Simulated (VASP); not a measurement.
VASP runs on ZrGe (space group P6_3/mmc) share one base input (PBE GGA, plane waves, VASP's PBE PAW potentials (set 64)) and change the settings named in each case.

KPOINTS:
```
kpoints
0
gamma
 5 5 3
```

### POSCAR
```
ZrGe
1
    4.4972090000     0.0000000000     0.0000000000
   -2.2486040000     3.8946970000     0.0000000000
    0.0000000000     0.0000000000     6.2680080000
Zr Ge
2 2
Direct
  0.0000000000   0.0000000000   0.0000000000
  0.0000000000   0.0000000000   0.5000000000
  0.3333330000   0.6666670000   0.2500000000
  0.6666670000   0.3333330000   0.7500000000
```

**INCAR**
```
ALGO = Normal
EDIFF = 1E-6
ENCUT = 300
GGA = PE
ISIF = 2
ISMEAR = -1
LASPH = .TRUE.
LCHARG = .FALSE.
LMAXMIX = 4
LREAL = .FALSE.
LWAVE = .FALSE.
NELM = 100
PREC = Accurate
SIGMA = 0.1
SYSTEM = ZrGe
```

POTCAR, in this order: Zr_sv Ge_d (PBE.64 set). Program: vasp_std.

```json
[
 {"change": "base run", "E(σ→0) (eV/atom)": "-6.5935", "pressure (GPa)": "-12.48", "−TS (eV)": "-0.1182"},
 {"change": "GGA = PS", "E(σ→0) (eV/atom)": "-7.0068", "pressure (GPa)": "[?]", "−TS (eV)": "-0.1202"},
 {"change": "GGA_COMPAT = .FALSE., LNONCOLLINEAR = .TRUE., LSORBIT = .TRUE., MAGMOM = 0.0 0.0 0.0 0.0 0.0 0.0 0.0 0.0 0.0 0.0 0.0 0.0, program vasp_ncl", "E(σ→0) (eV/atom)": "-6.6337", "pressure (GPa)": "-12.51", "−TS (eV)": "-0.1182"},
 {"change": "KPOINTS 4×4×3 Γ-centred mesh", "E(σ→0) (eV/atom)": "-6.5829", "pressure (GPa)": "-12.43", "−TS (eV)": "-0.1328"}
]
```

Q: Fill in the missing entry.

A: 
- GGA = PS, pressure (GPa): -14.89

−TS depends more on the k-mesh than on the functional here, so its small change under GGA = PS means little. Energies of different potentials or functionals have different zeros.  At 300 eV the pressure can carry a Pulay error.

Left out are runs that ran out of time, are held back, or changed the cell or the kind of run, fixed moments of cells without a moment, rows past the twelfth, gaps on odd meshes, pressures of charged cells and columns that move by less than the noise.

The structure was generated: ZrGe was put into an ordered model structure, which need not be its known phase. The cell was not relaxed at this level.
